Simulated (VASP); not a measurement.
## AlFe with LDA: from relaxation to properties

Aim: relax AlFe, then compute properties on the relaxed cell. The steps: rough relaxation of the start cell, full relaxation (LDA), single point with fields (LDA), band structure (LDA), total and projected DOS (LDA), core-level energies (LDA), zone-centre phonons (LDA) and elastic tensor by finite strains (LDA). The cell is invented: it takes the structure of a Materials Project entry for AlCo (space group 221 there), with some of its atoms replaced by other elements, volume scaled by an estimate. It may not be a known or stable phase. The atoms of the start are displaced at random from the sites of a Pm-3m cell.

Program: VASP 6.6.1. Level of theory: LDA, spin-polarised from a ferromagnetic start (one magnetic atom a cell); plane waves and PAW (Fe, Al), in the first sound run; inputs show where later runs differ. Results are calculated unless marked as measured.

## (1) Starting point

Before any relaxation, the start is as follows. The structure is monoclinic, space group Cm (No. 8). That holds within 0.01 Å; VASP, at its tighter tolerance, finds 1 operation. Conventional cell: a = 4.038 Å, b = 4.038 Å, c = 2.856 Å, α = 90.00°, β = 90.00°, γ = 90.00°. Nearest to Fe lie 8 Al at 2.45 to 2.50 Å. Al has 8 Fe at 2.45 to 2.50 Å nearest. It derives from AlCo. it takes the structure of a Materials Project entry for AlCo (space group 221 there), with some of its atoms replaced by other elements, volume scaled by an estimate. Farther neighbours are not listed. That group holds within 0.01 Å; judged at 0.001 Å it is P1 (No. 1).

Coordinates:

```cif
data_structure
_symmetry_space_group_name_H-M 'P 1'
_symmetry_Int_Tables_number 1
_cell_length_a 2.8555
_cell_length_b 2.8555
_cell_length_c 2.8555
_cell_angle_alpha 90.000
_cell_angle_beta 90.000
_cell_angle_gamma 90.000
_cell_volume 23.28
loop_
_atom_site_label
_atom_site_type_symbol
_atom_site_fract_x
_atom_site_fract_y
_atom_site_fract_z
_atom_site_occupancy
Fe1 Fe 0.50348 0.49791 0.50150 1
Al2 Al 0.99811 0.99492 0.00785 1
```

## (2) Rough relaxation of the start cell

The start is only an estimate, so a cheap relaxation brings it near a minimum before any careful run. LDA, the lowest rung, knows the local density alone.

INCAR

```
SYSTEM = AlFe
PREC = Normal
ENCUT = 400
EDIFF = 1E-05
NELM = 60
ISMEAR = 1
SIGMA = 0.2
LREAL = .FALSE.
ALGO = Fast
GGA = CA
NBANDS = 12
ISPIN = 2
MAGMOM = 3 0
LMAXMIX = 4
LORBIT = 11
LWAVE = .FALSE.
LCHARG = .FALSE.
IBRION = 2
NSW = 40
ISIF = 3
EDIFFG = -0.04
```

POSCAR

```
AlFe
1.0
    2.8555320000      0.0000000000      0.0000000000
    0.0000000000      2.8555320000      0.0000000000
    0.0000000000      0.0000000000      2.8555320000
Fe Al
1 1
Direct
    0.5034840000      0.4979120000      0.5014990000
   -0.0018880000     -0.0050770000      0.0078480000
```

KPOINTS

```
Automatic mesh
0
Gamma
6 6 6
0 0 0
```

The projector-augmented-wave data sets are Fe and Al (LDA family, release 64).

Run with:

```console
> mpirun -np 1 vasp_std
```

The log of the run:

```text
[banner, memory and clock lines left out]
running    1 mpi-ranks, on    1 nodes
 distrk:  each k-point on    1 cores,    1 groups
 distr:  one band on    1 cores,    1 groups

 POSCAR found type information on POSCAR FeAl
 POSCAR found :  2 types and       2 ions
 LDA part: xc-table for (Slater(with rela. corr.)+CA(PZ))
 , standard interpolation
 POSCAR, INCAR and KPOINTS ok, starting setup
 FFT: planning ... GRIDC
 FFT: planning ... GRID_SOFT
 FFT: planning ... GRID
 WAVECAR not read
 entering main loop
       N       E                     dE             d eps       ncg     rms          rms(c)
DAV:   1     0.262715565751E+02    0.26272E+02   -0.39108E+03  5516   0.748E+02
DAV:   2    -0.144657052007E+02   -0.40737E+02   -0.37139E+02  5472   0.151E+02
DAV:   3    -0.156184722678E+02   -0.11528E+01   -0.11334E+01  6652   0.312E+01
DAV:   4    -0.156350479058E+02   -0.16576E-01   -0.16569E-01  6024   0.324E+00
DAV:   5    -0.156354698787E+02   -0.42197E-03   -0.42195E-03  6648   0.591E-01    0.159E+01
RMM:   6    -0.175433334762E+02   -0.19079E+01   -0.14358E+01  5376   0.559E+01    0.179E+01
RMM:   7    -0.143585775129E+02    0.31848E+01   -0.43103E+00  5376   0.315E+01    0.359E+00
RMM:   8    -0.143170455384E+02    0.41532E-01   -0.39606E-02  5386   0.152E+00    0.162E+00
RMM:   9    -0.143085410690E+02    0.85045E-02   -0.10113E-02  5388   0.997E-01    0.106E+00
RMM:  10    -0.143026286557E+02    0.59124E-02   -0.76655E-03  5431   0.684E-01    0.396E-01
RMM:  11    -0.143015719464E+02    0.10567E-02   -0.15163E-03  5548   0.339E-01    0.148E-01
RMM:  12    -0.143014840940E+02    0.87852E-04   -0.46766E-04  5537   0.177E-01    0.996E-02
RMM:  13    -0.143015143931E+02   -0.30299E-04   -0.12111E-04  5370   0.952E-02    0.484E-02
RMM:  14    -0.143014889668E+02    0.25426E-04   -0.25827E-05  4686   0.478E-02    0.148E-02
RMM:  15    -0.143014877731E+02    0.11937E-05   -0.86550E-06  3800   0.246E-02
   1 F= -.14301488E+02 E0= -.14303527E+02  d E =-.143015E+02  mag=     0.6256
 curvature:   0.00 expect dE= 0.000E+00 dE for cont linesearch  0.000E+00
 trial: gam= 0.00000 g(F)=  0.370E-02 g(S)=  0.104E+00 ort = 0.000E+00 (trialstep = 0.100E+01)
 search vector abs. value=  0.107E+00
 bond charge predicted
       N       E                     dE             d eps       ncg     rms          rms(c)
DAV:   1    -0.152662062050E+02   -0.96472E+00   -0.15173E+01  5960   0.662E+01    0.949E+00
RMM:   2    -0.157066468902E+02   -0.44044E+00   -0.58894E+00  5376   0.358E+01    0.103E+01
RMM:   3    -0.143231824873E+02    0.13835E+01   -0.17359E+00  5376   0.202E+01    0.210E+00
RMM:   4    -0.143075891125E+02    0.15593E-01   -0.39093E-02  5414   0.153E+00    0.835E-01
RMM:   5    -0.143061384807E+02    0.14506E-02   -0.18731E-02  5406   0.144E+00    0.632E-01
RMM:   6    -0.143021551177E+02    0.39834E-02   -0.48333E-03  5425   0.103E+00    0.130E-01
RMM:   7    -0.143022061516E+02   -0.51034E-04   -0.15804E-03  6014   0.315E-01    0.678E-02
RMM:   8    -0.143022323133E+02   -0.26162E-04   -0.18177E-04  5547   0.118E-01    0.541E-02
RMM:   9    -0.143022460179E+02   -0.13705E-04   -0.23343E-05  4324   0.476E-02    0.208E-02
RMM:  10    -0.143022457011E+02    0.31682E-06   -0.56375E-06  3849   0.237E-02
   2 F= -.14302246E+02 E0= -.14305252E+02  d E =-.757928E-03  mag=     0.3792
[...]
3 F= -.14328894E+02 E0= -.14331629E+02  d E =-.274063E-01  mag=     0.5013
[...]
4 F= -.14328893E+02 E0= -.14331631E+02  d E =-.274053E-01  mag=     0.5008
 curvature:  -0.23 expect dE=-0.571E-03 dE for cont linesearch -0.689E-04
 ZBRENT: accuracy reached
 trial: gam= 0.07667 g(F)=  0.185E-02 g(S)=  0.669E-03 ort =-0.571E-02 (trialstep = 0.905E+00)
 search vector abs. value=  0.227E-02
 bond charge predicted
       N       E                     dE             d eps       ncg     rms          rms(c)
DAV:   1    -0.143299030906E+02   -0.10085E-02   -0.18141E-01  6024   0.282E+00    0.867E-02
RMM:   2    -0.143299489629E+02   -0.45872E-04   -0.95340E-04  5456   0.354E-01    0.472E-02
RMM:   3    -0.143299618823E+02   -0.12919E-04   -0.28074E-04  5394   0.154E-01    0.329E-02
RMM:   4    -0.143299550669E+02    0.68153E-05   -0.63502E-05  5082   0.106E-01
   5 F= -.14329955E+02 E0= -.14332697E+02  d E =-.106203E-02  mag=     0.5014
 trial-energy change:   -0.001062  1 .order   -0.001023   -0.001882   -0.000164
 step:   0.9908(harm=  0.9908)  dis= 0.00526  next Energy=   -14.329924 (dE=-0.103E-02)
 reached required accuracy - stopping structural energy minimisation
```

It took 20 s on 1 MPI rank of Intel Xeon Platinum 8488C (Sapphire Rapids), shared host; peak memory 0.14 GiB.

The logs omit lines about the potential files and the build; timing stands in the text.

From OUTCAR (step 2):

```text
ion  position               nearest neighbor table
   1  0.503  0.498  0.501-   2 2.45   2 2.46   2 2.47   2 2.47   2 2.48   2 2.48   2 2.49   2 2.50

  LATTYP: Found a simple cubic cell.
 ALAT       =     2.8555320000

 Subroutine GETGRP returns: Found  1 space group operations
 (whereof  1 operations were pure point group operations)

The static configuration has the point symmetry C_1 .

 Found    112 irreducible k-points:

   k-points           NKPTS =    112   k-points in BZ     NKDIM =    112   number of bands    NBANDS=     12

   dimension x,y,z NGX =    14 NGY =   14 NGZ =   14
   dimension x,y,z NGXF=    28 NGYF=   28 NGZF=   28

   ENCUT  =  400.0 eV  29.40 Ry    5.42 a.u.   4.66  4.66  4.66*2*pi/ulx,y,z

   NELECT =      11.0000    total number of electrons

 k-points in reciprocal lattice and weights: Automatic mesh
   0.00000000  0.00000000  0.00000000       0.005
   0.16666667  0.00000000  0.00000000       0.009
   0.00000000  0.16666667  0.00000000       0.009
   0.00000000  0.00000000  0.16666667       0.009
   0.33333333  0.00000000  0.00000000       0.009
   0.00000000  0.33333333  0.00000000       0.009
   0.00000000  0.00000000  0.33333333       0.009
   0.50000000  0.00000000  0.00000000       0.005
   0.00000000  0.50000000  0.00000000       0.005
[...]
0.50000000  0.33333333  0.50000000       0.009
   0.50000000  0.50000000  0.50000000       0.005

 average (electrostatic) potential at core
       1 -40.6240       2 -68.7023

 E-fermi :   8.3585

 spin component 1
 k-point     1 :       0.0000    0.0000    0.0000
  band No.  band energies     occupation
    ...
      2       5.8007      1.00000
      3       5.8008      1.00000
      4       8.3008      0.73323
      5       8.3010      0.73244
      6       8.3012      0.73165
      7      15.2211      0.00000
      8      15.2221      0.00000
      9      15.2231      0.00000
     10      18.2321      0.00000
     11      18.2324      0.00000
    ...

 k-point     2 :       0.1667    0.0000    0.0000
  band No.  band energies     occupation
    ...
      2       5.7135      1.00000
      3       5.9612      1.00000
      4       7.9934      1.01348
      5       7.9938      1.01355
      6       8.3354      0.59672
      7      12.3930      0.00000
      8      15.9770      0.00000
      9      15.9788      0.00000
     10      18.0566      0.00000
     11      20.7354      0.00000
    ...

 k-point     3 :       0.0000    0.1667    0.0000
  band No.  band energies     occupation
    ...
      2       5.7134      1.00000
      3       5.9613      1.00000
      4       7.9934      1.01348
      5       7.9938      1.01355
      6       8.3355      0.59625
      7      12.3924      0.00000
      8      15.9779      0.00000
      9      15.9788      0.00000
     10      18.0567      0.00000
     11      20.7353      0.00000
    ...

 k-point     4 :       0.0000    0.0000    0.1667
  band No.  band energies     occupation
    ...
      2       5.7136      1.00000
      3       5.9612      1.00000
      4       7.9935      1.01349
      5       7.9937      1.01354
      6       8.3354      0.59702
      7      12.3935      0.00000
      8      15.9770      0.00000
      9      15.9781      0.00000
     10      18.0566      0.00000
     11      20.7355      0.00000
    ...

 k-point     5 :       0.3333    0.0000    0.0000
  band No.  band energies     occupation
      1      -0.1290      1.00000
      2       4.6459      1.00000
      3       6.3076      1.00000
      4       7.4727      1.00000
      5       7.4731      1.00000
      6       8.4056      0.30658
      7      10.0491     -0.00000
      8      17.6352      0.00000
      9      17.8666      0.00000
     10      17.8682      0.00000
    ...

 k-point     6 :       0.0000    0.3333    0.0000
  band No.  band energies     occupation
      1      -0.1291      1.00000
      2       4.6456      1.00000
      3       6.3076      1.00000
      4       7.4727      1.00000
      5       7.4733      1.00000
      6       8.4057      0.30620
      7      10.0487     -0.00000
      8      17.6352      0.00000
      9      17.8675      0.00000
     10      17.8682      0.00000
    ...

  Total       -0.0752253     -0.0758060     -0.0744499     -0.0012794      0.0016622      0.0028525
  in kB       -5.4163926     -5.4582050     -5.3605649     -0.0921173      0.1196841      0.2053831
  external PRESSURE =      -5.4117208 kB  Pullay stress =       0.0000000 kB

  energy-cutoff  :      400.00
  volume of cell :       22.25
      direct lattice vectors                 reciprocal lattice vectors
     2.812676488  0.000102534 -0.000212505     0.355533248 -0.000012959  0.000026862
     0.000102534  2.812760030 -0.000108136    -0.000012959  0.355522687  0.000013668
    -0.000212506 -0.000108139  2.812624121     0.000026861  0.000013668  0.355539867

 POSITION                                       TOTAL-FORCE (eV/Angst)
 -----------------------------------------------------------------------------------
      1.40912      1.39665      1.41857        -0.008474     -0.004629      0.009915
      0.00176      2.80234      0.01376         0.008474      0.004629     -0.009915
 -----------------------------------------------------------------------------------
    total drift:                                0.003988      0.003182     -0.005879

  FREE ENERGIE OF THE ION-ELECTRON SYSTEM (eV)
  ---------------------------------------------------
  free  energy   TOTEN  =       -14.3299550669 eV

  energy  without entropy=      -14.3381804694  energy(sigma->0) =      -14.33269687

 reached required accuracy - stopping structural energy minimisation

 total charge
# of ion       s       p       d       tot
------------------------------------------
    1        0.464   0.548   6.573   7.585
    2        0.415   0.469   0.000   0.884
--------------------------------------------------
tot          0.879   1.017   6.573   8.469

 magnetization (x)
# of ion       s       p       d       tot
------------------------------------------
    1       -0.003   0.003   0.517   0.518
    2       -0.004  -0.008   0.000  -0.012
--------------------------------------------------
tot         -0.007  -0.005   0.517   0.505

[... 6 further parts left out ...]
```

CONTCAR:

```
AlFe
   1.00000000000000
     2.8126764876321260    0.0001025338432763   -0.0002125051841312
     0.0001025342478834    2.8127600297633535   -0.0001081357723032
    -0.0002125064800063   -0.0001081389163231    2.8126241206604918
  Fe              Al
     1     1
Direct
     0.5010073863330362    0.4965407502472111    0.5044166771462619
     0.0005886136669631    0.9962942497527884    0.0049303228537433
```

The cell holds one magnetic atom, so no antiferromagnetic order fits into it. The k-mesh is coarse for a metal. This relaxation is a rough one on cheap settings, only to bring the start near its minimum.

Step by step:

| step | energy less that of the first step (eV) | largest force (eV/Å) | pressure (GPa) | volume (Å³) |
| --- | --- | --- | --- | --- |
| 1 | 0.0000 | 0.1959 | -8.23 | 23.28 |
| 2 | -0.0008 | 0.0636 | 10.01 | 21.33 |
| 3 | -0.0274 | 0.1409 | 0.14 | 22.27 |
| 4 | -0.0274 | 0.1384 | 0.69 | 22.25 |
| 5 | -0.0285 | 0.0138 | -0.54 | 22.25 |

| cell as run | before | after | change |
| --- | --- | --- | --- |
| a (Å) | 2.856 | 2.813 | -1.5 % |
| b (Å) | 2.856 | 2.813 | -1.5 % |
| c (Å) | 2.856 | 2.813 | -1.5 % |
| volume (Å³/atom) | 11.64 | 11.13 | -4.4 % |

The atoms that moved most (Å, as changes of fractional coordinates times the final cell):

| atom | dx | dy | dz | length |
| --- | --- | --- | --- | --- |
| Fe1 | -0.007 | -0.004 | 0.008 | 0.011 |
| Al2 | 0.007 | 0.004 | -0.008 | 0.011 |

Final coordinates:

```xyz
2
Lattice="2.8127 0.0001 -0.0002 0.0001 2.8128 -0.0001 -0.0002 -0.0001 2.8126" Properties=species:S:1:pos:R:3 pbc="T T T"
Fe    1.4091    1.3966    1.4186
Al    0.0017   -0.0104    0.0139
```

This step gave:

- electrons: 11
- bands: 12
- irreducible k-points: 112
- symmetry operations: 1
- free energy (TOTEN): -14.33 eV
- energy at zero smearing: -14.33 eV
- Fermi energy: 8.358 eV
- pressure: -0.5412 GPa
- moment of the cell, from the last line of the log: 0.5014 μB
- metallic: yes
- SCF cycles over all ionic steps: 42

Spin moment in the PAW sphere by atom:

| atom | spin moment in the PAW sphere (μB) |
| --- | --- |
| Fe1 | 0.518 |
| Al2 | -0.012 |

It ends with a largest force of 0.014 eV/Å and a pressure of -0.54 GPa.

(Part 1 of 4 ends here.)

[Lines on the potential files, build, host, timing and source positions are cut from VASP's logs without a mark.]

[Logs are printed without paths, hosts, clocks, repeated set-up lines and the standing remarks that a program may print on its own settings, such as how far it seeks lower states.]

[Hosts, paths, dates, database ids (printed as entryN), source tags and the programs' standing remarks are cut or masked in the printed files.]

[A measured line is paired with the nearest computed mode of its activity, which favours agreement.]

[In band tables of VASP the shares of atoms and orbitals are scaled to a sum of 1 inside the atoms' spheres.]
